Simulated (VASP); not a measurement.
VASP runs on GeSe (space group Pnma) share one base input (PBE GGA, plane waves, VASP's PBE PAW potentials (set 64)) and change the settings named in each case.

**POSCAR**
```
GeSe
1
   11.3685900000     0.0000000000     0.0000000000
    0.0000000000     3.8250620000     0.0000000000
    0.0000000000     0.0000000000     4.7110040000
Ge Se
4 4
Direct
  0.1291000000   0.2500000000   0.1190000000
  0.8709000000   0.7500000000   0.8810000000
  0.3709000000   0.7500000000   0.6190000000
  0.6291000000   0.2500000000   0.3810000000
  0.8492800000   0.2500000000   0.5154700000
  0.1507200000   0.7500000000   0.4845300000
  0.6507200000   0.7500000000   0.0154700000
  0.3492800000   0.2500000000   0.9845300000
```

KPOINTS:
```
Automatic mesh
0
Gamma
1 3 3
0 0 0
```

### INCAR
```
! general
SYSTEM   =  GeSe
PREC     =  Accurate
ENCUT    =  300   ! plane-wave cut-off (eV)
LREAL    =  F   ! projection in real space or not
LASPH    =  T

! electronic loop
EDIFF    =  1E-6
NELM     =  100   ! most electronic steps
ALGO     =  Normal   ! blocked Davidson
LMAXMIX  =  4   ! l cut-off of mixed one-centre charges

! smearing
ISMEAR   =  0
SIGMA    =  0.01   ! width (eV)

! functional
GGA      =  PE   ! PBE

! ions
ISIF     =  2   ! forces and stress, cell fixed

! output
LWAVE    =  F
LCHARG   =  F
```

POTCAR, in this order: Ge_d Se (PBE.64 set). Program: vasp_std.

```
change                                                                                                                                                                                      E(σ→0) (eV/atom)  pressure (GPa)
------------------------------------------------------------------------------------------------------------------------------------------------------------------------------------------  ----------------  --------------
base run                                                                                                                                                                                             -4.1715            0.26
GGA removed, POTCAR Ge_d Se (LDA.64 set)                                                                                                                                                             -4.7713             [?]
GGA_COMPAT = .FALSE., LNONCOLLINEAR = .TRUE., LSORBIT = .TRUE., MAGMOM = 0.0 0.0 0.0 0.0 0.0 0.0 0.0 0.0 0.0 0.0 0.0 0.0 0.0 0.0 0.0 0.0 0.0 0.0 0.0 0.0 0.0 0.0 0.0 0.0, program vasp_ncl           -4.1852            0.27
KPOINTS 1×1×1 Γ-centred mesh                                                                                                                                                                         -3.3185            9.42
```

Question: What belongs in the gaps?

Answer: 
- GGA removed, POTCAR Ge_d Se (LDA.64 set), pressure (GPa): -3.80

Energies of different potentials or functionals have different zeros.  At 300 eV the pressure can carry a Pulay error.

Left out are runs that ran out of time, are held back, or changed the cell or the kind of run, fixed moments of cells without a moment, rows past the twelfth, gaps on odd meshes, pressures of charged cells and columns that move by less than the noise.

The structure comes from a computed database's GeSe entry; how it stands against other phases isn't given here. The cell was not relaxed at this level, its lattice was scaled by up to 2.5 %.
